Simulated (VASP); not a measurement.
The input files of a VASP run:

POSCAR:
```
MnSb
1
    2.1063000000    -3.6482190000     0.0000000000
    2.1063000000     3.6482190000     0.0000000000
    0.0000000000     0.0000000000     5.9058000000
Mn Sb
2 2
Direct
  0.0000000000   0.0000000000   0.5000000000
  0.0000000000   0.0000000000   0.0000000000
  0.3333330000   0.6666670000   0.2500000000
  0.6666670000   0.3333330000   0.7500000000
```

**INCAR**
```
SYSTEM = MnSb
PREC = Accurate
ENCUT = 400
EDIFF = 1E-6
NELM = 100
ALGO = Normal
LREAL = .FALSE.
LASPH = .TRUE.
ISMEAR = 1
SIGMA = 0.1
GGA = PE
LMAXMIX = 4
LORBIT = 10
LWAVE = .FALSE.
LCHARG = .FALSE.
ISIF = 2
ISPN = 2
```

### KPOINTS
```
Automatic mesh
0
Gamma
6 6 4
0 0 0
```

POTCAR, in this order: Mn_pv Sb (PBE.64 set). Program: vasp_std.

Output

### standard output
```
 POSCAR found type information on POSCAR MnSb
 POSCAR found :  2 types and       4 ions
 Reading from existing POTCAR
 Reading from existing POTCAR
 LDA part: xc-table for (Slater+PW92), standard interpolation
 POSCAR, INCAR and KPOINTS ok, starting setup
 WAVECAR not read
 entering main loop
       N       E                     dE             d eps       ncg     rms          rms(c)
DAV:   1     0.250595137672E+03    0.25060E+03   -0.17490E+04  1140   0.133E+03
DAV:   2    -0.771100059761E+01   -0.25831E+03   -0.25389E+03   942   0.374E+02
DAV:   3    -0.259578478570E+02   -0.18247E+02   -0.17747E+02  1294   0.929E+01
DAV:   4    -0.266069076146E+02   -0.64906E+00   -0.62251E+00  1078   0.152E+01
DAV:   5    -0.266284057546E+02   -0.21498E-01   -0.21359E-01  1188   0.306E+00    0.164E+01
DAV:   6    -0.360962234767E+02   -0.94678E+01   -0.13228E+02  1144   0.840E+01    0.398E+01
DAV:   7    -0.237392796323E+02    0.12357E+02   -0.96634E+01  1122   0.641E+01    0.667E+00
DAV:   8    -0.238218768720E+02   -0.82597E-01   -0.16864E+00   996   0.682E+00    0.262E+00
DAV:   9    -0.237684844531E+02    0.53392E-01   -0.19776E-01  1200   0.348E+00    0.106E+00
DAV:  10    -0.237626974606E+02    0.57870E-02   -0.24539E-02  1008   0.105E+00    0.324E-01
DAV:  11    -0.237624615584E+02    0.23590E-03   -0.33998E-03  1248   0.357E-01    0.175E-01
DAV:  12    -0.237624944051E+02   -0.32847E-04   -0.95616E-05  1078   0.828E-02    0.138E-01
DAV:  13    -0.237625113761E+02   -0.16971E-04   -0.30393E-05  1052   0.308E-02    0.663E-02
DAV:  14    -0.237625114385E+02   -0.62405E-07   -0.43727E-06   938   0.127E-02
   1 F= -.23762511E+02 E0= -.23761434E+02  d E =-.323199E-02
```

**OUTCAR**
```
------------------------ aborting loop because EDIFF is reached ----------------------------------------
  FORCE on cell =-STRESS in cart. coord.  units (eV):
  Direction    XX          YY          ZZ          XY          YZ          ZX
  --------------------------------------------------------------------------------------
  Total       -9.1012078     -9.1012097    -13.2001513      0.0000000     -0.0000000     -0.0000000
  in kB     -160.6570369   -160.6570707   -233.0127219      0.0000000     -0.0000000     -0.0000000
  external PRESSURE =    -184.7756098 kB  Pullay stress =       0.0000000 kB
  volume of cell :       90.76
      direct lattice vectors                 reciprocal lattice vectors
     2.106300000 -3.648219000  0.000000000     0.237383089 -0.137053176  0.000000000
     2.106300000  3.648219000  0.000000000     0.237383089  0.137053176  0.000000000
     0.000000000  0.000000000  5.905800000     0.000000000  0.000000000  0.169325070
 POSITION                                       TOTAL-FORCE (eV/Angst)
 -----------------------------------------------------------------------------------
      0.00000      0.00000      2.95290        -0.000000      0.000000      0.000000
      0.00000      0.00000      0.00000        -0.000000      0.000000      0.000000
      2.10630      1.21608      1.47645         0.000000      0.000000      0.000000
      2.10630     -1.21608      4.42935         0.000000      0.000000      0.000000
 -----------------------------------------------------------------------------------
    total drift:                                0.000000      0.000000      0.000000
  FREE ENERGIE OF THE ION-ELECTRON SYSTEM (eV)
  ---------------------------------------------------
  free  energy   TOTEN  =       -23.7625114385 eV

  energy  without entropy=      -23.7592794512  energy(sigma->0) =      -23.76143411

 total charge

# of ion       s       p       d       tot
------------------------------------------
    1        0.249   6.161   5.111  11.522
    2        0.249   6.161   5.111  11.522
    3        1.127   1.178   0.044   2.350
    4        1.127   1.178   0.044   2.350
--------------------------------------------------
tot          2.754  14.679  10.310  27.743
```
(Selected blocks of OUTCAR.)

### Question
The run ends quietly. Is anything wrong with it?

### Answer
The cause: ISPIN is misspelt, so the run is not spin-polarised. The run ends without an error. Against the sound run, the energy per atom (σ→0) rises by 0.608 eV/atom; the pressure falls by 12.31 GPa. To mend it, set ISPIN = 2, set MAGMOM = 3.6 3.6 0.0 0.0, remove ISPN.

The mended run (PBE GGA, plane waves, VASP's PBE PAW potentials (set 64)) converges, and its OSZICAR ends with
```
   1 F= -.26195521E+02 E0= -.26194967E+02  d E =-.166137E-02  mag=     6.8348
```

The compound is MnSb in the NiAs type structure. The cell was not relaxed at this level. The run is not spin-polarised, so no magnetic state was tried.
